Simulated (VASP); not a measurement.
A run of VASP 6.6.1 is set up as follows.

File INCAR:

```
ALGO = Fast
EDIFF = 1E-4
EDIFFG = -0.08
ENCUT = 520
GGA = PE
IBRION = 2
ISIF = 3
ISMEAR = 0
LASPH = T
LCHARG = F
LREAL = F
LWAVE = F
NELM = 60
NSW = 24
PREC = Normal
SIGMA = 0.15
```

Contents of KPOINTS:

```
k-points
0
Gamma
  3 3 3
```

File POSCAR:

```
MgCd2S3
1.0
    3.0116104300      1.7387540900      4.1692914200
   -3.0116104300      1.7387540900      4.1692914200
    0.0000000000     -3.4775081800      4.1692914200
Mg Cd S
1 2 3
Direct
    0.0000000000      0.0000000000      0.0000000000
    0.6299724600      0.6299724600      0.6299724600
    0.3700275400      0.3700275400      0.3700275400
    0.0000000000      0.0000000000      0.5000000000
    0.5000000000      0.0000000000      0.0000000000
    0.0000000000      0.5000000000      0.0000000000
```

Potentials or basis: VASP PAW PBE potentials, release 64 (Mg, Cd, S).

Run with:

```sh
$ cat potpaw_PBE.64/Mg/POTCAR potpaw_PBE.64/Cd/POTCAR potpaw_PBE.64/S/POTCAR > POTCAR
$ mpirun -np 1 vasp_std > vasp.out
```

Problem. Estimate the space group after relaxing (to 0.05 Å).

Solution. R-3m (No. 166).

Problem. Estimate the relaxed cell.

Solution. a = 5.133 Å, b = 5.133 Å, c = 5.133 Å, α = 84.68°, β = 84.68°, γ = 84.68°.

Problem. Estimate the band gap on the k mesh.

Solution. None (metal or under the smearing width).

Problem. Predict the relaxed volume.

Solution. 22.26 Å³/atom.

Forces in eV/Å, atoms in the order of the input:
```
Mg   0.000  0.000  0.000
Cd   0.000  0.000 -0.025
Cd   0.000  0.000  0.025
S    0.000  0.000  0.000
S    0.000  0.000  0.000
S    0.000  0.000  0.000
```

Caveat: the k mesh is coarse (spacing up to 0.44 Å⁻¹), so the values aren't converged; the relaxation stopped at a loose force limit of 0.08 eV/Å, so its end isn't a converged minimum.

Time and hardware: the PBE cell relaxation behind this (6 atoms in its input) took 2.1 min of wall time on one MPI rank of Intel Xeon Platinum 8488C (Sapphire Rapids). The host was shared with other jobs.
